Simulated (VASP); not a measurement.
# Al2BiSb (P-4m2) in VASP: a series of runs, part 2 of 2

VASP 6.6.1. The steps go on from the part before.

### Step 3. Single point, r2SCAN

POSCAR reads:

```
Al2BiSb
1.0
    4.4350566627      0.0000000000      0.0000000000
    0.0000000000      4.4350566627      0.0000000000
    0.0000000000      0.0000000000      6.2613654860
Sb Al Bi
1 2 1
Direct
    0.0000000000      0.0000000000      0.0000000000
    0.0000000000      0.5000000000      0.7565880017
    0.5000000000      0.0000000000      0.2434119983
    0.5000000000      0.5000000000      0.5000000000
```

INCAR.step1 reads:

```
  ALGO = Normal
  EDIFF = 1E-4
  ENCUT = 520
  GGA = PE
  ISMEAR = 0
  LASPH = True
  LCHARG = False
  LREAL = False
  LWAVE = True
  NBANDS = 21
  NELM = 80
  PREC = Accurate
  SIGMA = 0.01
```

INCAR.step2 reads:

```
  ALGO = Normal
  EDIFF = 1E-6
  ENCUT = 520
  ISIF = 2
  ISMEAR = 0
  ISTART = 1
  LASPH = True
  LCHARG = True
  LELF = True
  LMIXTAU = True
  LREAL = False
  LVHAR = True
  LWAVE = False
  METAGGA = R2SCAN
  NBANDS = 21
  NELM = 80
  PREC = Accurate
  SIGMA = 0.01
```

KPOINTS reads:

```
k-points
0
Gamma
  4 4 2
```

Potentials or basis: VASP PAW PBE potentials, release 64 (Sb, Al, Bi_d).

On the command line:

```sh
$ cat potpaw_PBE.64/Sb/POTCAR potpaw_PBE.64/Al/POTCAR potpaw_PBE.64/Bi_d/POTCAR > POTCAR
$ cp INCAR.step1 INCAR
$ mpirun -np 1 vasp_std > vasp.out
$ cp INCAR.step2 INCAR
$ mpirun -np 1 vasp_std > vasp.out
```

OUTCAR:

```text
EDIFF = 1E-6
   ENCUT = 520
   ISIF = 2
   ISMEAR = 0
   ISTART = 1
   LASPH = True
   LREAL = False
   METAGGA = R2SCAN
   NELM = 80
   PREC = Accurate

 ion  position               nearest neighbor table
   1  0.000  0.000  0.000-   2 2.69   3 2.69   2 2.69   3 2.69
   2  0.000  0.500  0.757-   1 2.69   1 2.69   4 2.74   4 2.74
   3  0.500  0.000  0.243-   1 2.69   1 2.69   4 2.74   4 2.74
   4  0.500  0.500  0.500-   2 2.74   3 2.74   3 2.74   2 2.74

[... 474 lines left out ...]
  Direction    XX          YY          ZZ          XY          YZ          ZX
  --------------------------------------------------------------------------------------
  -------------------------------------------------------------------------------------
  Total        0.1806791      0.1806791     -0.3425490      0.0000000      0.0000000      0.0000000
  in kB        2.3504507      2.3504507     -4.4562124      0.0000000      0.0000000      0.0000000
  external PRESSURE =       0.0815630 kB  Pullay stress =       0.0000000 kB

 VOLUME and BASIS-vectors are now :
 -----------------------------------------------------------------------------
  energy-cutoff  :      520.00
  volume of cell :      123.16
      direct lattice vectors                 reciprocal lattice vectors
     4.435056663  0.000000000  0.000000000     0.225476262  0.000000000  0.000000000
     0.000000000  4.435056663  0.000000000     0.000000000  0.225476262  0.000000000
     0.000000000  0.000000000  6.261365486     0.000000000  0.000000000  0.159709572

 POSITION                                       TOTAL-FORCE (eV/Angst)
 -----------------------------------------------------------------------------------
      0.00000      0.00000      0.00000         0.000000     -0.000000      0.000000
      0.00000      2.21753      4.73727         0.000000      0.000000     -0.034365
      2.21753      0.00000      1.52409         0.000000     -0.000000      0.034365
      2.21753      2.21753      3.13068         0.000000     -0.000000      0.000000
 -----------------------------------------------------------------------------------
    total drift:                                0.000000      0.000000      0.000000

  FREE ENERGIE OF THE ION-ELECTRON SYSTEM (eV)
  ---------------------------------------------------
  free  energy   TOTEN  =       -98.0703613625 eV

  energy  without entropy=      -98.0703613625  energy(sigma->0) =      -98.07036136
```

OSZICAR.step1:

```text
N       E                     dE             d eps       ncg     rms          rms(c)
DAV:   1     0.173180615389E+03    0.17318E+03   -0.11215E+04   504   0.109E+03
DAV:   2    -0.185533330705E+01   -0.17504E+03   -0.16996E+03   547   0.274E+02
DAV:   3    -0.153168447109E+02   -0.13462E+02   -0.13343E+02   631   0.846E+01
DAV:   4    -0.156947751039E+02   -0.37793E+00   -0.37780E+00   614   0.159E+01
DAV:   5    -0.157096903542E+02   -0.14915E-01   -0.14915E-01   733   0.277E+00    0.401E+00
DAV:   6    -0.155996585305E+02    0.11003E+00   -0.95989E-02   575   0.154E+00    0.242E+00
DAV:   7    -0.155624589447E+02    0.37200E-01   -0.12883E-01   580   0.203E+00    0.430E-01
DAV:   8    -0.155646387488E+02   -0.21798E-02   -0.89116E-03   570   0.523E-01    0.173E-01
DAV:   9    -0.155653992615E+02   -0.76051E-03   -0.16135E-03   593   0.222E-01    0.570E-02
DAV:  10    -0.155653797960E+02    0.19465E-04   -0.45654E-05   407   0.384E-02
   1 F= -.15565380E+02 E0= -.15565380E+02  d E =-.969347E-25
```

Wall time 3.6 min (1 thread of Intel Xeon 8259CL, shared host); peak memory 0.27 GiB.

Results:

```yaml
Free_energy: -98.0704 eV
Pressure: 0.0 GPa
Largest_force: 0.034 eV/Å
Band_gap_on_the_k_mesh: 0.99 eV
```

Forces on the atoms (eV/Å):
```
Sb   0.000  0.000  0.000
Al   0.000  0.000 -0.034
Al   0.000  0.000  0.034
Bi   0.000  0.000  0.000
```

Levels at points of the mesh, in eV from the valence-band top:
```
           k point  band 10  band 11  band 12  band 13  band 14  band 15  band 16  band 17
(0.00, 0.00, 0.00)    -2.32    -0.02     0.00     0.00     0.99     1.39     1.62     3.26
(0.50, 0.00, 0.00)    -2.87    -2.86    -1.29    -0.81     2.47     2.70     4.82     4.83
(0.50, 0.50, 0.00)    -2.40    -2.27    -2.27    -2.16     1.10     1.63     1.68     1.68
(0.00, 0.00, 0.50)    -1.68    -1.68    -1.24    -1.24     1.72     2.02     3.09     3.22
(0.50, 0.00, 0.50)    -1.24    -0.99    -0.94    -0.73     1.02     1.42     3.81     3.89
(0.50, 0.50, 0.50)    -3.10    -3.10    -2.83    -2.74     4.15     4.34     4.43     4.61
```

Caveat: the k points lie up to 0.50 Å⁻¹ apart; the PAW data sets were made with another functional, which shifts forces and pressure a little; spin-orbit coupling is left out, which moves the levels of the heavy elements. A k mesh can miss the band edges.

### Step 4. Single point, HSE06

POSCAR is that of step 3.

INCAR.step1 reads:

```
ALGO = Normal ; EDIFF = 1E-5
ENCUT = 520 ; GGA = PE
ISIF = 2 ; ISMEAR = 0
LASPH = True ; LREAL = False
LWAVE = True ; NBANDS = 21
NELM = 100 ; PREC = Accurate
SIGMA = 0.01
```

INCAR.step2 reads:

```
ALGO = Normal ; EDIFF = 1E-7
ENCUT = 520 ; GGA = PE
HFSCREEN = 0.2079 ; ISIF = 2
ISMEAR = 0 ; ISTART = 1
LASPH = True ; LCHARG = True
LELF = True ; LHFCALC = True
LREAL = False ; LVHAR = True
LWAVE = False ; NBANDS = 21
NELM = 100 ; PREC = Accurate
PRECFOCK = Normal ; SIGMA = 0.01
```

KPOINTS is that of step 3.

Potentials or basis: VASP PAW PBE potentials, release 64 (Sb, Al, Bi_d).

On the command line:

```sh
$ cat potpaw_PBE.64/Sb/POTCAR potpaw_PBE.64/Al/POTCAR potpaw_PBE.64/Bi_d/POTCAR > POTCAR
$ cp INCAR.step1 INCAR
$ mpirun -np 1 vasp_std > vasp.out
$ cp INCAR.step2 INCAR
$ mpirun -np 1 vasp_std > vasp.out
```

OUTCAR:

```text
EDIFF = 1E-7
   ENCUT = 520
   GGA = PE
   HFSCREEN = 0.2079
   ISIF = 2
   ISMEAR = 0
   ISTART = 1
   LASPH = True
   LHFCALC = True
   LREAL = False
   NELM = 100
   PREC = Accurate
   PRECFOCK = Normal

 ion  position               nearest neighbor table
   1  0.000  0.000  0.000-   2 2.69   3 2.69   2 2.69   3 2.69
   2  0.000  0.500  0.757-   1 2.69   1 2.69   4 2.74   4 2.74
   3  0.500  0.000  0.243-   1 2.69   1 2.69   4 2.74   4 2.74
[... 482 lines left out ...]

  FORCE on cell =-STRESS in cart. coord.  units (eV):
  Direction    XX          YY          ZZ          XY          YZ          ZX
  --------------------------------------------------------------------------------------
  -------------------------------------------------------------------------------------
  Total       -0.2174036     -0.2174036     -0.7332462      0.0000000      0.0000000     -0.0000000
  in kB       -2.8281991     -2.8281991     -9.5387834      0.0000000      0.0000000     -0.0000000
  external PRESSURE =      -5.0650605 kB  Pullay stress =       0.0000000 kB

 VOLUME and BASIS-vectors are now :
 -----------------------------------------------------------------------------
  energy-cutoff  :      520.00
  volume of cell :      123.16
      direct lattice vectors                 reciprocal lattice vectors
     4.435056663  0.000000000  0.000000000     0.225476262  0.000000000  0.000000000
     0.000000000  4.435056663  0.000000000     0.000000000  0.225476262  0.000000000
     0.000000000  0.000000000  6.261365486     0.000000000  0.000000000  0.159709572

 POSITION                                       TOTAL-FORCE (eV/Angst)
 -----------------------------------------------------------------------------------
      0.00000      0.00000      0.00000         0.000000      0.000000      0.000000
      0.00000      2.21753      4.73727        -0.000000     -0.000000      0.019846
      2.21753      0.00000      1.52409        -0.000000      0.000000     -0.019846
      2.21753      2.21753      3.13068         0.000000      0.000000      0.000000
 -----------------------------------------------------------------------------------
    total drift:                               -0.000000     -0.000000      0.000003

  FREE ENERGIE OF THE ION-ELECTRON SYSTEM (eV)
  ---------------------------------------------------
  free  energy   TOTEN  =       -18.4272229293 eV

  energy  without entropy=      -18.4272229293  energy(sigma->0) =      -18.42722293
```

OUTCAR.step1:

```text
EDIFF = 1E-5
   ENCUT = 520
   GGA = PE
   ISIF = 2
[... 504 lines left out ...]
      0.00000      0.00000      0.00000         0.000000     -0.000000      0.000000
      0.00000      2.21753      4.73727         0.000000     -0.000000     -0.002858
      2.21753      0.00000      1.52409        -0.000000     -0.000000      0.002858
      2.21753      2.21753      3.13068         0.000000      0.000000      0.000000
 -----------------------------------------------------------------------------------
    total drift:                                0.000000      0.000000      0.000000

  FREE ENERGIE OF THE ION-ELECTRON SYSTEM (eV)
  ---------------------------------------------------
  free  energy   TOTEN  =       -15.5654451588 eV

  energy  without entropy=      -15.5654451588  energy(sigma->0) =      -15.56544516
```

It took 62 min on 1 thread of Intel Xeon 8259CL, shared host; peak memory 0.4 GiB.

Results:

```yaml
Free_energy: -18.4272 eV
Pressure: -0.5 GPa
Largest_force: 0.020 eV/Å
Band_gap_on_the_k_mesh: 1.16 eV
```

Forces on the atoms (eV/Å):
```
Sb   0.000  0.000  0.000
Al   0.000  0.000  0.020
Al   0.000  0.000 -0.020
Bi   0.000  0.000  0.000
```

Caveat: the k points lie up to 0.50 Å⁻¹ apart; the PAW data sets were made with another functional, which shifts forces and pressure a little; spin-orbit coupling is left out, which moves the levels of the heavy elements.

### Step 5. The runs side by side

| level | grid for exact exchange (PRECFOCK) | share of exact exchange | screening parameter | gap on the mesh (eV) | pressure (GPa) | largest force (eV/Å) |
| --- | --- | --- | --- | --- | --- | --- |
| PBE | - | - | - | 0.50 | 1.3 | - |
| r2SCAN | - | - | - | 0.99 | 0.0 | 0.03 |
| HSE06 | Normal | 0.25 | 0.2079 1/Å | 1.16 | -0.5 | 0.02 |

Alike in all rows: task single point; potentials or basis VASP PAW PBE potentials, release 64 (Sb, Al, Bi_d); no spin polarisation; cell as given; k mesh 4 × 4 × 2; cutoff (eV) 520; smearing gaussian 0.01 eV.

Caveats: all runs use coarse meshes; spin-orbit coupling is left out, which moves the levels of the heavy elements; the PAW data sets were made with another functional, which shifts forces and pressure a little (at least some runs).

Absolute energies hang on the potentials; compare differences alone.
